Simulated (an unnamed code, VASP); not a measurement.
## Cross-check of TeWSe (2H WSeTe monolayer) between VASP and the unnamed code

Aim: how closely do two programs agree when they are given the same cell, functional and k mesh? Of the first pair: The structure shown is the end of the unnamed-code relaxation below.

Main program and level: unnamed code; plane waves, with VASP 6.6.1 beside it; PBE.

## (1) The structure

The cell holds 3 atoms: 1 W, 1 Se and 1 Te. Its edges and angles: a = 3.439 Å, b = 3.439 Å, c = 16.760 Å, α = 90.0°, β = 90.0°, γ = 120.0°. As first built, before any earlier steps moved the atoms or strained the cell (in the runner's words): own sheet built from covalent radii; start for a relaxation. Vacuum lies along c.

## (2) the unnamed code: relaxation, PBE

The unnamed code runs on its PAW soft_1 files.

This run makes the geometry at which the two programs are then compared.

The input, input.yaml:

```yaml
crystal:
  lattice:
    - [3.4393422425, 0.0, 0.0]
    - [-1.7196711213, 2.9785577543, 0.0]
    - [0.0, 0.0, 16.76]
  atoms:
    - { symbol: W, position: [0.0, 0.0, 0.5049707164] }
    - { symbol: Se, position: [0.3333333333, 0.6666666667, 0.6017707998] }
    - { symbol: Te, position: [0.3333333333, 0.6666666667, 0.3932584938] }
kpoints:
  mp_grid: { grid: [8, 8, 1] }
scf:
  occupations: { method: fermi_dirac, width: 0.05 }
  max_iter: 100
  lower_state_search: "off"
hamiltonian:
  xc: pbe
  pseudopotentials: { kind: paw, paw: { folder: soft_1 } }
relax:
  adjacent_minimum: "off"
  f_tol: 0.01
  max_steps: 60
  cell: { fix: [c, alpha, beta] }
```

On the command line:

```
$ dft run input.yaml --threads 4 --pin off --max-ram 10240MiB --backend cpu --events-out ev --progress --plain --runs-dir out
```

Numbers of over 12 decimals in the logs are rounded to 6 here.

Log:

```text
Engine: dft, aarch64-unknown-linux-gnu
Pseudopotentials: kind: paw
Pseudopotential: W, paw, valence charge 14, recommended cutoff 420 eV (normal), soft_1/W.paw
Pseudopotential: Se, paw, valence charge 16, recommended cutoff 420 eV (normal), soft_1/Se.paw
Pseudopotential: Te, paw, valence charge 16, recommended cutoff 420 eV (normal), soft_1/Te.paw
Functional definition: PBE
  parameter kappa = 0.804
  parameter beta = 0.066725
  exchange = pbe_x(kappa = kappa, mu = beta*pi^2/3)
  correlation = pbe_c(beta = beta)
Crystal: 3 atoms, lattice volume = 171.694 Å³
Basis set: ecut = 420 eV, 3333 PW (Γ), exchange–correlation on 48×48×240 points (8 copies of the dense FFT grid, shifted against one another)
Bands: 28, of which v1, the nominal top of the filled ones, is band 23 counted from 1 (22 counted from 0)
Symmetry: 6 space group operations
Space group: P3m1 (ITA 156), of the structure as read, at distance tolerance 5.6e-5 Å
k-points: 10 of 64 (time reversal used)
Non-local potential: W, projectors of the file, l = 0: 3, l = 1: 2, l = 2: 2, l = 3: 1
Non-local potential: Se, projectors of the file, l = 0: 2, l = 1: 2, l = 2: 3, l = 3: 1
Non-local potential: Te, projectors of the file, l = 0: 2, l = 1: 2, l = 2: 2, l = 3: 1
PAW form: soft (Blöchl's): semilocal exchange-correlation on the pseudo side does not see the compensation charge
PAW one-centre angular grid: W, 590 points (default); XC on 64 Gauss nodes
PAW one-centre angular grid: Se, 590 points (default); XC on 64 Gauss nodes
PAW one-centre angular grid: Te, 590 points (default); XC on 64 Gauss nodes
Initial density: superposition of atomic densities (neutral atoms: chi_scale 0, normalization atom)
Initial wavefunctions: pseudopotential atomic-orbital guess
Functional: x = pbe(κ = 0.804, μ = 0.219515), c = pbe(β = 0.066725)
SCF iter   1: F=—  HF=-22836.259996 eV  |F-HF|=—  |Δ(HF+E_count)|=         —  Δρ=1.95e-2  dr2=1.84e0  ethr=3.10e-3  ⟨swp⟩=10.1  Hψ=1464  notcnv=0
preconditioner: auto → Resta (q_TF=auto, 2.191 Å⁻¹)  ε∞=3.1  [insulator: Δε(μ)=1.543 eV  Ē_g=8.233 eV  σ=0.050 eV  W_gap=1.00  n_scr=28 (ndim 8)  ℏωp=12.0 eV  f_vac=0.575  D(μ)=0.00/eV (n_scr^D=0)  ε∞_Penn≈3.1  vacuum switching on, ρ_ref=4.9e-3 e/Å³]
SCF iter   2: F=—  HF=-22835.993241 eV  |F-HF|=—  |Δ(HF+E_count)|=   2.67e-1  Δρ=1.26e-2  dr2=5.10e-1  ethr=3.10e-3  ⟨swp⟩=3.0  Hψ=455  notcnv=0  defer=3
SCF iter   3: F=—  HF=-22835.944263 eV  |F-HF|=—  |Δ(HF+E_count)|=   4.90e-2  Δρ=6.36e-3  dr2=2.84e-1  ethr=1.11e-3  ⟨swp⟩=3.0  Hψ=429  notcnv=0  defer=3
SCF iter   4: F=—  HF=-22835.909959 eV  |F-HF|=—  |Δ(HF+E_count)|=   3.43e-2  Δρ=1.71e-3  dr2=6.12e-3  ethr=6.17e-4  ⟨swp⟩=3.0  Hψ=423  notcnv=0  defer=2
SCF iter   5: F=—  HF=-22835.909892 eV  |F-HF|=—  |Δ(HF+E_count)|=   6.68e-5  Δρ=6.76e-4  dr2=2.85e-3  ethr=1.33e-5  ⟨swp⟩=3.0  Hψ=607  notcnv=0  defer=2
SCF iter   6: F=—  HF=-22835.909634 eV  |F-HF|=—  |Δ(HF+E_count)|=   2.58e-4  Δρ=2.94e-4  dr2=2.79e-4  ethr=6.20e-6  ⟨swp⟩=2.0  Hψ=316  notcnv=0  defer=2
SCF iter   7: F=—  HF=-22835.909688 eV  |F-HF|=—  |Δ(HF+E_count)|=   5.38e-5  Δρ=8.41e-5  dr2=2.14e-5  ethr=6.06e-7  ⟨swp⟩=2.0  Hψ=345  notcnv=0  defer=2
SCF iter   8: F=—  HF=-22835.909633 eV  |F-HF|=—  |Δ(HF+E_count)|=   5.52e-5  Δρ=2.39e-5  dr2=1.41e-6  ethr=4.64e-8  ⟨swp⟩=2.0  Hψ=498  notcnv=0  defer=2
SCF iter   9: F=—  HF=-22835.909633 eV  |F-HF|=—  |Δ(HF+E_count)|=   7.88e-7  Δρ=6.87e-6  dr2=2.10e-7  ethr=3.06e-9  ⟨swp⟩=2.0  Hψ=498  notcnv=0  defer=2
SCF iter  10: F=-22835.909633 eV  HF=-22835.909633 eV  |F-HF|=5.01e-9  |Δ(HF+E_count)|=   4.12e-8  Δρ=1.43e-6  dr2=5.42e-9  ethr=2.17e-10  ⟨swp⟩=5.1  Hψ=1025  notcnv=0
SCF 1 converged in 10 iterations: F = -22835.909633 eV  dr2 = 5.42e-9
  greatest PAW one-centre occupation: 1.000 electrons in one spin orbital (limit 2), on the Se atom at site 1 (counted from 0), in its partial waves of l = 2
relax step   1: F+E_penalty+E_count = -22835.90963342 eV  Δ(F+E_penalty+E_count) = +0.000e0 eV  max|allowed force component| = 5.971e-3 eV/Å  Δτ_max = 0.0000 Å  P = -0.028 GPa  Ω = 171.694 Å³  fix = [c, alpha, beta]  reactions: c -0.001 GPa  (10 SCF iters, dr2 threshold 1.00e-7 eV, accepted)
Initial density: handed on by an earlier stage of this run
Initial wavefunctions: pseudopotential atomic-orbital guess (no wavefunctions were taken with the density)
iter 1 solved again at ethr=2.87e-7 eV; its pass at ethr=3.10e-3 eV (dr2=1.32e-4 eV) is discarded
SCF iter   1: F=—  HF=-22835.909685 eV  |F-HF|=—  |Δ(HF+E_count)|=         —  Δρ=1.92e-6  dr2=9.11e-9  ethr=2.87e-7  ⟨swp⟩=4.3  Hψ=2321  notcnv=0
eigensolver tolerance schedule: the retry pair's looser diagonalisation over-reported the residual by 14483.01 of it (diagonalisation noise at an unbounded share of the residual, at the tolerance the schedule requests for it); recorded, not acted on — ethr = c·dr2/N_el stays at c = 1.0e-1
preconditioner: auto → Resta (q_TF=auto, 2.191 Å⁻¹)  ε∞=3.2  [insulator: Δε(μ)=1.645 eV  Ē_g=8.042 eV  σ=0.050 eV  W_gap=1.00  n_scr=28 (ndim 8)  ℏωp=12.0 eV  f_vac=0.585  D(μ)=0.00/eV (n_scr^D=0)  ε∞_Penn≈3.2  vacuum switching on, ρ_ref=4.7e-3 e/Å³]
SCF iter   2: F=—  HF=-22835.909633 eV  |F-HF|=—  |Δ(HF+E_count)|=   5.19e-5  Δρ=1.20e-6  dr2=3.87e-9  ethr=1.98e-11  ⟨swp⟩=4.2  Hψ=753  notcnv=0
SCF iter   3: F=—  HF=-22835.909633 eV  |F-HF|=—  |Δ(HF+E_count)|=  7.86e-10  Δρ=6.71e-7  dr2=1.59e-9  ethr=8.42e-12  ⟨swp⟩=2.0  Hψ=343  notcnv=0
SCF iter   4: F=—  HF=-22835.909633 eV  |F-HF|=—  |Δ(HF+E_count)|=   1.08e-9  Δρ=4.36e-7  dr2=9.97e-10  ethr=3.46e-12  ⟨swp⟩=2.0  Hψ=350  notcnv=0
SCF iter   5: F=—  HF=-22835.909633 eV  |F-HF|=—  |Δ(HF+E_count)|=  1.56e-10  Δρ=2.10e-7  dr2=1.50e-10  ethr=2.17e-12  ⟨swp⟩=2.0  Hψ=359  notcnv=0
SCF iter   6: F=—  HF=-22835.909633 eV  |F-HF|=—  |Δ(HF+E_count)|=  3.27e-11  Δρ=1.42e-7  dr2=9.71e-11  ethr=1.00e-12  ⟨swp⟩=1.7  Hψ=292  notcnv=0
SCF iter   7: F=-22835.909633 eV  HF=-22835.909633 eV  |F-HF|=3.64e-11  |Δ(HF+E_count)|=  1.46e-11  Δρ=6.36e-8  dr2=9.10e-12  ethr=1.00e-12  ⟨swp⟩=6.3  Hψ=1423  notcnv=0
SCF 2 converged in 7 iterations: F = -22835.909633 eV  dr2 = 9.10e-12
relax step   2: F+E_penalty+E_count = -22835.90963342 eV  Δ(F+E_penalty+E_count) = -1.310e-9 eV  max|allowed force component| = 5.965e-3 eV/Å  Δτ_max = 0.0000 Å  P = -0.028 GPa  Ω = 171.694 Å³  fix = [c, alpha, beta]  reactions: c -0.001 GPa  stress off target by 4.11e-2 GPa on what of the cell is left free  SCF on the basis re-selected at this cell (its energy is not comparable with the rows above)  (7 SCF iters)
basis re-selected at this cell: Δ(F+E_penalty+E_count) = -1.310e-9 eV, ΔP = +0.000 GPa vs the last step (what re-selecting the basis moved, of the pressure what is left beyond the Pulay correction that the steps carried, after the strain that the cell walked since its last selection, with what the two solves' SCF thresholds leave and, on support functions, any second-order correction that the steps lacked; it is no m [...]
SCF converged after 7 iterations
Free energy (F): -22835.909633 eV
Harris-Foulkes:  -22835.909633 eV  (|F-HF|=3.64e-11)
Internal energy: -22835.909633 eV  (E = F + TS)
E sigma→0 (E₀):  -22835.909633 eV
Entropy (-TS):   -0.000000 eV (-0.000 meV/atom)
Fermi energy:    2.658074 eV
--- Per-component energies (eV) ---
  E_band       = -1213.565677
  E_kinetic    = 704.530886
  E_local      = -28874.466634  (includes V_loc(G=0)·N_el)
  E_nonlocal   = -312.578190
  E_hartree    = 14219.888142
  E_xc         = -474.713247
  E_vxc        = -423.054094  (∫ρ·V_xc dr)
  E_paw        = -15379.970222  (= ΣΔE_a)
  E_vpaw       = -747.774065  (= ΣTr[D̂ρ^β])
  E_aug_tail   = -0.000123  (compensation charges beyond the density's cutoff)
  E_ewald      = 7281.399756
  E_smearing   = -0.000000  (= −TS)
  E_closure    = -0.000000  (closes the sum)
  Σ components = -22835.909633   (vs F -22835.909633, Δ=0.00e0)
--- Forces (eV/Å), atoms counted from 1 ---
  atom   1  W     -0.00000000    -0.00000000    -0.00596523
  atom   2  Se     0.00000000     0.00000000     0.00337242
  atom   3  Te     0.00000000     0.00000000     0.00259319
  max |Σ_I F_I| component: 3.81e-7 eV/Å
--- Stress (GPa, compression-positive) ---
       -0.041098       0.000000      -0.000000
        0.000000      -0.041098      -0.000000
       -0.000000      -0.000000      -0.001337
  P = ⅓ Tr σ = -0.0278 GPa (-0.278 kbar)
--- Relaxed structure (1 steps of the walk, 1 accepted, 1 SCFs on fresh bases) ---
  F+E_penalty+E_count = -22835.90963342 eV   max|allowed force component| = 5.965e-3 eV/Å   (the final SCF, on the basis selected at the relaxed cell)
  cell:  # Å, volume = 171.6941 Å³
    - [3.439342, 2.8867549910092095e-11, 0.0]
    - [-1.719671, 2.978558, 0.0]
    - [0.0, 0.0, 16.76]
  atoms:
    - { symbol: W, position: [0, -3.700743415524895e-17, 0.5049707164] }
    - { symbol: Se, position: [0.333333, 0.666667, 0.6017707998] }
    - { symbol: Te, position: [0.333333, 0.666667, 0.393258] }
```

Wall time 2.1 s (4 threads of Arm Neoverse V2, shared host); peak memory 0.46 GiB.

## (3) VASP: single point, PBE, cell relaxed in part, pair 1

The same cell, functional, mesh and smearing now go to VASP, with its own data sets.

Lines of VASP's logs that name or quote its potential files are left out.

The input, INCAR:

```
SYSTEM = TeWSe
PREC = Accurate
ENCUT = 600
EDIFF = 1E-06
NELM = 120
ISMEAR = -1
SIGMA = 0.05
LREAL = .FALSE.
ALGO = Normal
GGA = PE
NBANDS = 15
LASPH = .TRUE.
LORBIT = 11
LWAVE = .FALSE.
LCHARG = .FALSE.
ISIF = 2
GGA_COMPAT = .FALSE.
EFERMI = MIDGAP
```

The input, POSCAR:

```
TeWSe
1.0
    3.4393422425      0.0000000000      0.0000000000
   -1.7196711213      2.9785577543      0.0000000000
    0.0000000000      0.0000000000     16.7600000000
W Se Te
1 1 1
Direct
    0.0000000000      0.0000000000      0.5049707164
    0.3333333333      0.6666666667      0.6017707998
    0.3333333333      0.6666666667      0.3932584938
```

The input, KPOINTS:

```
Automatic mesh
0
Gamma
8 8 1
0 0 0
```

Potentials, in the order of the species: W, Se and Te (PBE family, release 64).

On the command line:

```
$ mpirun -np 1 vasp_std
```

Log:

```text
[banner, memory and clock lines left out]
running    1 mpi-ranks, on    1 nodes
 distrk:  each k-point on    1 cores,    1 groups
 distr:  one band on    1 cores,    1 groups

 POSCAR found type information on POSCAR W SeTe
 POSCAR found :  3 types and       3 ions
 LDA part: xc-table for (Slater+PW92), standard interpolation
 POSCAR, INCAR and KPOINTS ok, starting setup
 FFT: planning ... GRIDC
 FFT: planning ... GRID_SOFT
 FFT: planning ... GRID
 WAVECAR not read
 entering main loop
       N       E                     dE             d eps       ncg     rms          rms(c)
DAV:   1     0.114093429376E+03    0.11409E+03   -0.66030E+03   300   0.101E+03
DAV:   2    -0.932469820707E+01   -0.12342E+03   -0.11430E+03   481   0.167E+02
DAV:   3    -0.211486310092E+02   -0.11824E+02   -0.11687E+02   419   0.604E+01
DAV:   4    -0.214285226493E+02   -0.27989E+00   -0.27958E+00   409   0.111E+01
DAV:   5    -0.214346645742E+02   -0.61419E-02   -0.61414E-02   453   0.139E+00    0.197E+01
DAV:   6    -0.207138279113E+02    0.72084E+00   -0.22989E+00   442   0.103E+01    0.830E+00
DAV:   7    -0.206066022867E+02    0.10723E+00   -0.13172E+00   363   0.807E+00    0.471E+00
DAV:   8    -0.204942892964E+02    0.11231E+00   -0.21399E-01   384   0.373E+00    0.813E-01
DAV:   9    -0.204929776573E+02    0.13116E-02   -0.37830E-02   412   0.117E+00    0.352E-01
DAV:  10    -0.204918900775E+02    0.10876E-02   -0.27876E-03   398   0.372E-01    0.190E-01
DAV:  11    -0.204913044580E+02    0.58562E-03   -0.98857E-04   384   0.230E-01    0.652E-02
DAV:  12    -0.204910345671E+02    0.26989E-03   -0.51221E-04   433   0.139E-01    0.797E-02
DAV:  13    -0.204909855002E+02    0.49067E-04   -0.67664E-05   363   0.632E-02    0.494E-02
DAV:  14    -0.204909447310E+02    0.40769E-04   -0.12254E-04   349   0.483E-02    0.331E-02
DAV:  15    -0.204909744277E+02   -0.29697E-04   -0.68733E-06   392   0.191E-02    0.150E-02
DAV:  16    -0.204910855330E+02   -0.11111E-03   -0.15360E-05   370   0.254E-02    0.834E-03
DAV:  17    -0.204911038855E+02   -0.18352E-04   -0.24358E-06   383   0.800E-03    0.764E-03
DAV:  18    -0.204911447084E+02   -0.40823E-04   -0.88894E-07   308   0.343E-03    0.298E-03
DAV:  19    -0.204911619101E+02   -0.17202E-04   -0.10231E-06   313   0.571E-03    0.390E-03
DAV:  20    -0.204911658592E+02   -0.39491E-05   -0.16822E-07   304   0.332E-03    0.327E-03
DAV:  21    -0.204911705996E+02   -0.47404E-05   -0.23983E-07   283   0.217E-03    0.111E-03
DAV:  22    -0.204911709886E+02   -0.38893E-06   -0.31415E-08   339   0.113E-03
   1 F= -.20491171E+02 E0= -.20491171E+02  d E =-.452707E-07
```

Parts of OUTCAR (step 3):

```text
ion  position               nearest neighbor table
   1  0.000  0.000  0.505-   2 2.56   2 2.56   2 2.56   3 2.73   3 2.73   3 2.73
   2  0.333  0.667  0.602-   1 2.56   1 2.56   1 2.56
   3  0.333  0.667  0.393-   1 2.73   1 2.73   1 2.73

  LATTYP: Found a hexagonal cell.
 ALAT       =     3.4393422425
 C/A-ratio  =     4.8730247874

 Subroutine GETGRP returns: Found  6 space group operations
 (whereof  6 operations were pure point group operations)

The static configuration has the point symmetry C_3v.

 Found     10 irreducible k-points:

   k-points           NKPTS =     10   k-points in BZ     NKDIM =     10   number of bands    NBANDS=     15

   dimension x,y,z NGX =    28 NGY =   28 NGZ =  140
   dimension x,y,z NGXF=    56 NGYF=   56 NGZF=  280

   ENCUT  =  600.0 eV  44.10 Ry    6.64 a.u.   6.87  6.87 33.47*2*pi/ulx,y,z

   NELECT =      18.0000    total number of electrons

 k-points in reciprocal lattice and weights: Automatic mesh
   0.00000000  0.00000000  0.00000000       0.016
   0.12500000 -0.00000000  0.00000000       0.094
   0.25000000 -0.00000000  0.00000000       0.094
   0.37500000 -0.00000000  0.00000000       0.094
   0.50000000 -0.00000000  0.00000000       0.047
   0.12500000  0.12500000  0.00000000       0.094
   0.25000000  0.12500000  0.00000000       0.188
   0.37500000  0.12500000  0.00000000       0.188
   0.25000000  0.25000000  0.00000000       0.094
   0.37500000  0.25000000  0.00000000       0.094

 average (electrostatic) potential at core
       1 -46.2363       2 -58.6958       3 -94.8134

 E-fermi :   0.1271

 k-point     1 :       0.0000    0.0000    0.0000
  band No.  band energies     occupation
    ...
      5      -2.7492      2.00000
      6      -2.7338      2.00000
      7      -1.4159      2.00000
      8      -1.4159      2.00000
      9      -0.7418      2.00000
     10       2.2714      0.00000
     11       2.2714      0.00000
     12       3.0318      0.00000
     13       3.0318      0.00000
     14       3.3633      0.00000
    ...

 k-point     2 :       0.1250   -0.0000    0.0000
  band No.  band energies     occupation
    ...
      5      -2.8049      2.00000
      6      -2.6404      2.00000
      7      -1.6519      2.00000
      8      -1.6486      2.00000
      9      -0.8069      2.00000
     10       1.8063      0.00000
     11       2.0851      0.00000
     12       2.2765      0.00000
     13       2.9455      0.00000
     14       3.7963      0.00000
    ...

 k-point     3 :       0.2500   -0.0000    0.0000
  band No.  band energies     occupation
    ...
      5      -3.7254      2.00000
      6      -2.7297      2.00000
      7      -2.1262      2.00000
      8      -1.6816      2.00000
      9      -1.2954      2.00000
     10       1.1793      0.00000
     11       1.7931      0.00000
     12       2.1093      0.00000
     13       3.2771      0.00000
     14       4.4769      0.00000
    ...

  Total       -0.2450997     -0.2450997     -0.2325503      0.0000000     -0.0000000     -0.0000000
  in kB       -2.2871675     -2.2871675     -2.1700618      0.0000000     -0.0000000     -0.0000000
  external PRESSURE =      -2.2481322 kB  Pullay stress =       0.0000000 kB

  energy-cutoff  :      600.00
  volume of cell :      171.69
      direct lattice vectors                 reciprocal lattice vectors
     3.439342242  0.000000000  0.000000000     0.290753269  0.167866478  0.000000000
    -1.719671121  2.978557754  0.000000000     0.000000000  0.335732956  0.000000000
     0.000000000  0.000000000 16.760000000     0.000000000  0.000000000  0.059665871

 POSITION                                       TOTAL-FORCE (eV/Angst)
 -----------------------------------------------------------------------------------
      0.00000      0.00000      8.46331         0.000000      0.000000     -0.026339
     -0.00000      1.98571     10.08568        -0.000000      0.000000     -0.050360
     -0.00000      1.98571      6.59101         0.000000      0.000000      0.076699
 -----------------------------------------------------------------------------------
    total drift:                                0.000000     -0.000000      0.000054

  FREE ENERGIE OF THE ION-ELECTRON SYSTEM (eV)
  ---------------------------------------------------
  free  energy   TOTEN  =       -20.4911709886 eV

  energy  without entropy=      -20.4911709433  energy(sigma->0) =      -20.49117097

 total charge
# of ion       s       p       d       tot
------------------------------------------
    1        0.514   0.548   4.113   5.175
    2        1.471   2.329   0.062   3.861
    3        1.383   2.000   0.069   3.451
--------------------------------------------------
tot          3.368   4.877   4.243  12.488

[... 3 further parts left out ...]
```

This run has no spin polarisation, so a moment on W, if there is one, isn't seen. The data set W keeps the semicore shell frozen, which is cheaper and a little less accurate.

## (4) Comparison

Known differences besides the potentials themselves: the data sets hold 46 valence electrons in the unnamed code (on its PAW soft_1 files) and 18 in VASP; the cutoff is 420 eV in the unnamed code and 600 eV in VASP; the unnamed code's pressure holds a Pulay correction, VASP's none. Total energies have different zeros and are not compared.

Compared:

```tsv
quantity	unnamed code	VASP	difference
pressure (GPa)	-0.03	-0.22	+0.20
gap on the k mesh (eV)	1.645	1.630	+0.016
```

Forces (eV/Å; atoms numbered as in POSCAR):

```tsv
atom	unnamed code x, y, z	VASP x, y, z
W1	0.000, 0.000, -0.006	0.000, 0.000, -0.026
Se2	0.000, 0.000, 0.003	0.000, 0.000, -0.050
Te3	0.000, 0.000, 0.003	0.000, 0.000, 0.077
```

The forces differ by 31 meV/Å r.m.s., where the r.m.s. force is 0.002 eV/Å in the unnamed code and 0.032 eV/Å in VASP: the atoms lie near their places of rest in the unnamed code, so a percentage would say little (all taken over all components). A gap on the mesh is an upper bound, since the band edges may lie between its points; neither run holds spin-orbit coupling, which can move the band edges of a compound of W. Where the cell holds vacuum, a pressure given here is an average over it and none of the material.

## (5) the unnamed code: relaxation, PBE

The two programs are compared at the cell with which this relaxation starts, whose forces are those of its first step.

The structure compared here is the start of the unnamed-code relaxation; VASP solves that cell, so the two are compared at the walk's first step.

input.yaml, the sections that differ from step 2:

```yaml
crystal:
  lattice:
    - [3.70734, 0.0, 0.0]
    - [-1.85367, 3.210651, 0.0]
    - [0.0, 0.0, 16.76]
  atoms:
    - { symbol: W, position: [0.0, 0.0, 0.50531675] }
    - { symbol: Se, position: [0.33333333, 0.66666667, 0.60962164] }
    - { symbol: Te, position: [0.33333333, 0.66666667, 0.38506162] }
kpoints:
  mp_grid: { grid: [5, 5, 1] }
relax:
  adjacent_minimum: "off"
  f_tol: 0.05
  max_steps: 40
  cell: { fix: [c, alpha, beta] }
# scf, hamiltonian: as in step 2
```

On the command line:

```
$ dft run input.yaml --threads 4 --pin off --max-ram 10240MiB --backend cpu --events-out ev --progress --plain --runs-dir out
```

Log:

```text
[...]
Crystal: 3 atoms, lattice volume = 199.494 Å³
Basis set: ecut = 420 eV, 3909 PW (Γ), exchange–correlation on 50×50×240 points (8 copies of the dense FFT grid, shifted against one another)
Bands: 28, of which v1, the nominal top of the filled ones, is band 23 counted from 1 (22 counted from 0)
Symmetry: 6 space group operations
[...]
k-points: 5 of 25 (time reversal used)
[...]
P = ⅓ Tr σ = -0.0079 GPa (-0.079 kbar)
--- Relaxed structure (5 steps of the walk, 5 accepted, 1 SCFs on fresh bases) ---
[...]
cell:  # Å, volume = 171.6941 Å³
    - [3.439342, -1.9835834945559942e-17, 0]
    - [-1.719671, 2.978558, 0]
    - [0, 0, 16.76]
  atoms:
    - { symbol: W, position: [-3.712321810229127e-17, -2.467162295326584e-17, 0.504971] }
    - { symbol: Se, position: [0.333333, 0.666667, 0.601771] }
    - { symbol: Te, position: [0.333333, 0.666667, 0.393258] }
[key lines of the parts left out:]
SCF converged after 7 iterations
Free energy (F): -22835.907057 eV
Fermi energy:    2.618044 eV
```

The job ended after 4.9 s (4 threads of Arm Neoverse V2, shared host; peak memory 0.48 GiB).

(Continued in part 2 of 2.)

[Lines on the potential files, build, host, timing and source positions are cut from VASP's logs without a mark.]

[Logs are printed without paths, hosts, clocks, repeated set-up lines and the standing remarks that a program may print on its own settings, such as how far it seeks lower states.]

[Hosts, paths, dates, database ids (printed as entryN), source tags and the programs' standing remarks are cut or masked in the printed files.]

[VASP runs that did not converge can be left out without a line of their own.]
